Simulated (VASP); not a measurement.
These are PBE GGA, VASP's PBE PAW potentials (set 64) (plane waves; VASP) values and carry that method's errors.

VASP ran on this input.

**INCAR**
```
# general
SYSTEM =ZnCu
PREC   =Accurate
ENCUT  =390
LREAL  =.FALSE.
LASPH  =.TRUE.

# electronic loop
EDIFF  =1E-6
NELM   =100   # most electronic steps
ALGO   =Normal   # blocked Davidson
LMAXMIX=4   # l cut-off of mixed one-centre charges

# smearing
ISMEAR =-1   # Fermi-Dirac
SIGMA  =0.1   # width (eV)

# functional
GGA    =PE   # PBE

# ions
ISIF   =2   # forces and stress, cell fixed

# output
LWAVE  =.FALSE.
LCHARG =.FALSE.
```

**KPOINTS**
```
K-points
0
G
11 11 11
0 0 0
```

### POSCAR
```
ZnCu
1
    2.8562980000     0.0000000000     0.0000000000
    0.0000000000     2.8562980000     0.0000000000
    0.0000000000     0.0000000000     2.8562980000
Zn Cu
1 1
Direct
  0.5000000000   0.5000000000   0.5000000000
  0.0000000000   0.0000000000   0.0000000000
```

POTCAR, in this order: Zn Cu (PBE.64 set). Program: vasp_std.

What VASP printed:

OSZICAR:
```
       N       E                     dE             d eps       ncg     rms          rms(c)
DAV:   1     0.982201372893E+02    0.98220E+02   -0.96900E+03  1760   0.215E+03
DAV:   2    -0.346506264625E+01   -0.10169E+03   -0.98759E+02  1680   0.305E+02
DAV:   3    -0.603185739768E+01   -0.25668E+01   -0.25617E+01  2093   0.656E+01
DAV:   4    -0.604749489073E+01   -0.15637E-01   -0.15636E-01  1925   0.442E+00
DAV:   5    -0.604770808588E+01   -0.21320E-03   -0.21320E-03  2207   0.551E-01    0.103E+01
DAV:   6    -0.572028895232E+01    0.32742E+00   -0.16258E+01  1830   0.111E+02    0.565E+00
DAV:   7    -0.490052162597E+01    0.81977E+00   -0.36803E+00  1834   0.108E+02    0.272E+00
DAV:   8    -0.489837985405E+01    0.21418E-02   -0.15777E-01  1913   0.515E+00    0.143E+00
DAV:   9    -0.488810020134E+01    0.10280E-01   -0.16321E-02  2120   0.336E+00    0.914E-02
DAV:  10    -0.488809561335E+01    0.45880E-05   -0.75578E-04  2630   0.502E-01    0.428E-02
DAV:  11    -0.488809119688E+01    0.44165E-05   -0.57396E-05  2215   0.266E-01    0.881E-03
DAV:  12    -0.488809017120E+01    0.10257E-05   -0.50453E-06  1975   0.611E-02    0.412E-03
DAV:  13    -0.488808954508E+01    0.62612E-06   -0.66597E-07  1001   0.260E-02
   1 F= -.48880895E+01 E0= -.48815911E+01  d E =-.129968E-01
```

**OUTCAR**
```
------------------------ aborting loop because EDIFF is reached ----------------------------------------
  FORCE on cell =-STRESS in cart. coord.  units (eV):
  Direction    XX          YY          ZZ          XY          YZ          ZX
  --------------------------------------------------------------------------------------
  Total        2.4137970      2.4137970      2.4137970      0.0000000      0.0000000      0.0000000
  in kB      165.9589851    165.9589851    165.9589851      0.0000000      0.0000000      0.0000000
  external PRESSURE =     165.9589851 kB  Pullay stress =       0.0000000 kB
  volume of cell :       23.30
      direct lattice vectors                 reciprocal lattice vectors
     2.856298000  0.000000000  0.000000000     0.350103526  0.000000000  0.000000000
     0.000000000  2.856298000  0.000000000     0.000000000  0.350103526  0.000000000
     0.000000000  0.000000000  2.856298000     0.000000000  0.000000000  0.350103526
 POSITION                                       TOTAL-FORCE (eV/Angst)
 -----------------------------------------------------------------------------------
      1.42815      1.42815      1.42815         0.000000      0.000000      0.000000
      0.00000      0.00000      0.00000         0.000000      0.000000      0.000000
 -----------------------------------------------------------------------------------
    total drift:                                0.000000     -0.000000      0.000000
  FREE ENERGIE OF THE ION-ELECTRON SYSTEM (eV)
  ---------------------------------------------------
  free  energy   TOTEN  =        -4.8880895451 eV

  energy  without entropy=       -4.8750927206  energy(sigma->0) =       -4.88159113
```
(Selected blocks of OUTCAR.)

### OUTCAR
```
 val. band max:        6.2783172408   @ k =   0.3636   0.1818   0.1818

 cond. band min:       6.4625393026   @ k =   0.4545   0.4545   0.2727


 Fermi energy:         6.4573762249

 k-point     1 :       0.0000    0.0000    0.0000
  band No.  band energies     occupation
      1      -4.6154      2.00000
      2      -1.7293      2.00000
      3      -1.7293      2.00000
      4      -0.8657      2.00000
      5      -0.8657      2.00000
      6      -0.8657      2.00000
      7       2.6112      2.00000
      8       2.6112      2.00000
      9       3.5644      2.00000
     10       3.5644      2.00000
     11       3.5644      2.00000
     12      13.0344      0.00000
     13      13.0344      0.00000
     14      13.0344      0.00000
     15      18.3243      0.00000

 k-point     2 :       0.0909    0.0000    0.0000
  band No.  band energies     occupation
      1      -4.4558      2.00000
      2      -1.7059      2.00000
      3      -1.6908      2.00000
      4      -0.8804      2.00000
      5      -0.8804      2.00000
      6      -0.8568      2.00000
      7       2.5975      2.00000
      8       2.6266      2.00000
      9       3.5051      2.00000
     10       3.5051      2.00000
     11       3.5568      2.00000
     12      11.6708      0.00000
     13      13.2843      0.00000
     14      13.2843      0.00000
     15      18.4037      0.00000

 k-point     3 :       0.1818    0.0000    0.0000
  band No.  band energies     occupation
      1      -3.9860      2.00000
      2      -1.6437      2.00000
      3      -1.5828      2.00000
      4      -0.9205      2.00000
      5      -0.9205      2.00000
      6      -0.8337      2.00000
      7       2.5592      2.00000
      8       2.6527      2.00000
      9       3.3528      2.00000
     10       3.3528      2.00000
     11       3.5350      2.00000
     12       9.2863      0.00000
     13      14.0048      0.00000
     14      14.0048      0.00000
     15      18.6456      0.00000
...
```

The structure comes from a computed database's ZnCu entry; how it stands against other phases isn't given here. The cell (CsCl type) was scaled and not relaxed at this level: at a = 2.856 Å it is compressed, under a pressure of 16.6 GPa. The run is one of a series of settings (ENCUT = 390 against the base run), some of them coarse on purpose. The electron count is odd and the run is not spin-polarised, which forces a metal.
